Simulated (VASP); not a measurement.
The input files of a VASP run:

File KPOINTS:
```
Automatic mesh
0
Gamma
8 8 8
0 0 0
```

File POSCAR:
```
K
1
   -2.6400000000     2.6400000000     2.6400000000
    2.6400000000    -2.6400000000     2.6400000000
    2.6400000000     2.6400000000    -2.6400000000
K
1
Direct
  0.0000000000   0.0000000000   0.0000000000
```

INCAR:
```
SYSTEM = K
PREC = Accurate
ENCUT = 400
EDIFF = 1E-6
NELM = 100
ALGO = Normal
LREAL = .FALSE.
LASPH = .TRUE.
ISMEAR = 1
SIGMA = 1.5
GGA = PE
LWAVE = .FALSE.
LCHARG = .FALSE.
ISIF = 2
```

POTCAR, in this order: K_sv (PBE.64 set). Program: vasp_std.

**Question.** Does this input run properly? What does VASP do?

**Answer.** There is a fault: SIGMA is far too large. The run ends without an error. Against the sound run, the energy per atom (σ→0) falls by 0.002 eV/atom; the pressure rises by 0.04 GPa.

File standard output:
```
 POSCAR found type information on POSCAR K
 POSCAR found :  1 types and       1 ions
 Reading from existing POTCAR
 Reading from existing POTCAR
 LDA part: xc-table for (Slater+PW92), standard interpolation
 POSCAR, INCAR and KPOINTS ok, starting setup
 WAVECAR not read
 entering main loop
       N       E                     dE             d eps       ncg     rms          rms(c)
DAV:   1     0.374092130068E+02    0.37409E+02   -0.32846E+03   464   0.709E+02
DAV:   2     0.118949903893E+00   -0.37290E+02   -0.36773E+02   480   0.196E+02
DAV:   3    -0.101742527002E+01   -0.11364E+01   -0.11333E+01   768   0.296E+01
DAV:   4    -0.104038422177E+01   -0.22959E-01   -0.22888E-01   736   0.309E+00
DAV:   5    -0.104049894412E+01   -0.11472E-03   -0.11484E-03   800   0.169E-01    0.217E+00
DAV:   6    -0.104050689784E+01   -0.79537E-05   -0.15349E-03   768   0.291E-01    0.135E+00
DAV:   7    -0.104081720712E+01   -0.31031E-03   -0.33019E-03   736   0.415E-01    0.616E-02
DAV:   8    -0.104088101645E+01   -0.63809E-04   -0.15105E-04   640   0.169E-01    0.172E-02
DAV:   9    -0.104089392912E+01   -0.12913E-04   -0.17984E-05   736   0.331E-02    0.547E-03
DAV:  10    -0.104089355653E+01    0.37259E-06   -0.15832E-06   656   0.116E-02
   1 F= -.10408936E+01 E0= -.10420247E+01  d E =0.339331E-02
```

### OUTCAR
```
------------------------ aborting loop because EDIFF is reached ----------------------------------------
  FORCE on cell =-STRESS in cart. coord.  units (eV):
  Direction    XX          YY          ZZ          XY          YZ          ZX
  --------------------------------------------------------------------------------------
  Total        0.0231637      0.0231637      0.0231637      0.0000000     -0.0000000      0.0000000
  in kB        0.5042503      0.5042503      0.5042503      0.0000000     -0.0000000      0.0000000
  external PRESSURE =       0.5042503 kB  Pullay stress =       0.0000000 kB
  volume of cell :       73.60
      direct lattice vectors                 reciprocal lattice vectors
    -2.640000000  2.640000000  2.640000000     0.000000000  0.189393939  0.189393939
     2.640000000 -2.640000000  2.640000000     0.189393939  0.000000000  0.189393939
     2.640000000  2.640000000 -2.640000000     0.189393939  0.189393939  0.000000000
 POSITION                                       TOTAL-FORCE (eV/Angst)
 -----------------------------------------------------------------------------------
      0.00000      0.00000      0.00000         0.000000      0.000000      0.000000
 -----------------------------------------------------------------------------------
    total drift:                               -0.000000     -0.000000      0.000000
  FREE ENERGIE OF THE ION-ELECTRON SYSTEM (eV)
  ---------------------------------------------------
  free  energy   TOTEN  =        -1.0408935565 eV

  energy  without entropy=       -1.0442868682  energy(sigma->0) =       -1.04202466
```
(Selected blocks of OUTCAR.)

To mend it, set SIGMA = 0.1.

The mended run (PBE GGA, plane waves, VASP's PBE PAW potentials (set 64)) converges, and its OSZICAR ends with
```
   1 F= -.10402088E+01 E0= -.10400093E+01  d E =-.598409E-03
```

The compound is K in the bcc structure. The cell was not relaxed at this level.
